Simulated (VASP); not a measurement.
Computed with PBE GGA, VASP's PBE PAW potentials (set 64) (plane waves; VASP).

A VASP calculation is set up with these files.

POSCAR:
```
Bi2Te3
1
    2.2090650000     1.2754040000    10.7524330000
   -2.2090650000     1.2754040000    10.7524330000
    0.0000000000    -2.5508090000    10.7524330000
Bi Te
2 3
Direct
  0.5950380000   0.6077400000   0.6039760000
  0.4055340000   0.3960710000   0.3913320000
  0.7887260000   0.7821950000   0.7815860000
  0.2134150000   0.2136260000   0.2224040000
 -0.0027120000   0.0003690000   0.0007020000
```

**KPOINTS**
```
Automatic mesh
0
Gamma
3 3 3
0 0 0
```

### INCAR
```
ALGO=Normal
EDIFF=1E-6
ENCUT=300
GGA=PE
ISIF=2
ISMEAR=-1
LASPH=.TRUE.
LCHARG=.FALSE.
LMAXMIX=4
LREAL=.FALSE.
LWAVE=.FALSE.
NELM=100
PREC=Accurate
SIGMA=0.01
SYSTEM=Bi2Te3
```

POTCAR, in this order: Bi_d Te (PBE.64 set). Program: vasp_std.

Output of the run:

**OSZICAR**
```
       N       E                     dE             d eps       ncg     rms          rms(c)
DAV:   1     0.351870962085E+03    0.35187E+03   -0.16636E+04   816   0.110E+03
DAV:   2     0.125702716375E+02   -0.33930E+03   -0.33228E+03   928   0.334E+02
DAV:   3    -0.176053361971E+02   -0.30176E+02   -0.29415E+02   976   0.117E+02
DAV:   4    -0.186488166622E+02   -0.10435E+01   -0.10378E+01   980   0.243E+01
DAV:   5    -0.186857639589E+02   -0.36947E-01   -0.36896E-01  1124   0.390E+00    0.661E+00
DAV:   6    -0.183549609303E+02    0.33080E+00   -0.84314E-01   888   0.540E+00    0.517E+00
DAV:   7    -0.183595249215E+02   -0.45640E-02   -0.27950E-01   964   0.214E+00    0.154E+00
DAV:   8    -0.183627475795E+02   -0.32227E-02   -0.24486E-02   888   0.950E-01    0.654E-01
DAV:   9    -0.183629732670E+02   -0.22569E-03   -0.30320E-03   944   0.408E-01    0.280E-01
DAV:  10    -0.183632827542E+02   -0.30949E-03   -0.11413E-03   972   0.142E-01    0.670E-02
DAV:  11    -0.183633100440E+02   -0.27290E-04   -0.47146E-05   868   0.388E-02    0.420E-02
DAV:  12    -0.183633229665E+02   -0.12923E-04   -0.31484E-05   844   0.235E-02    0.641E-03
DAV:  13    -0.183633235989E+02   -0.63238E-06   -0.31902E-06   796   0.121E-02
   1 F= -.18363324E+02 E0= -.18363324E+02  d E =-.354458E-11
```

File OUTCAR:
```
------------------------ aborting loop because EDIFF is reached ----------------------------------------
  FORCE on cell =-STRESS in cart. coord.  units (eV):
  Direction    XX          YY          ZZ          XY          YZ          ZX
  --------------------------------------------------------------------------------------
  Total        0.8306689      0.6709594     -0.3493795     -0.0360112     -0.1673415      0.0634374
  in kB        7.3219057      5.9141515     -3.0795947     -0.3174196     -1.4750268      0.5591671
  external PRESSURE =       3.3854875 kB  Pullay stress =       0.0000000 kB
  volume of cell :      181.77
      direct lattice vectors                 reciprocal lattice vectors
     2.209065000  1.275404000 10.752433000     0.226340103  0.130677513  0.031000740
    -2.209065000  1.275404000 10.752433000    -0.226340103  0.130677513  0.031000740
     0.000000000 -2.550809000 10.752433000     0.000000000 -0.261355026  0.031000728
 POSITION                                       TOTAL-FORCE (eV/Angst)
 -----------------------------------------------------------------------------------
     -0.02806     -0.00660     19.42700         0.091044     -0.021940      0.163961
      0.02090      0.02416     12.82698        -0.049174     -0.031337     -0.110717
      0.01443      0.00988     25.29517         0.009373      0.007406     -0.059096
     -0.00047     -0.02266      6.98311        -0.085216      0.051886     -0.080583
      2.20226      1.27063     10.73479         0.033974     -0.006014      0.086436
 -----------------------------------------------------------------------------------
    total drift:                                0.000070     -0.000022      0.000425
  FREE ENERGIE OF THE ION-ELECTRON SYSTEM (eV)
  ---------------------------------------------------
  free  energy   TOTEN  =       -18.3633235989 eV

  energy  without entropy=      -18.3633235989  energy(sigma->0) =      -18.36332360
```
(Selected blocks of OUTCAR.)

At this cut-off the stress carries a Pulay error, which pulls relaxed volumes low.

The structure comes from a computed database's Bi2Te3 entry; how it stands against other phases isn't given here. The cell was not relaxed at this level, atoms are displaced from their ideal sites. The k-mesh is coarse (spacing up to 0.55 per Å, 2π included), so the numbers may not be converged in it.
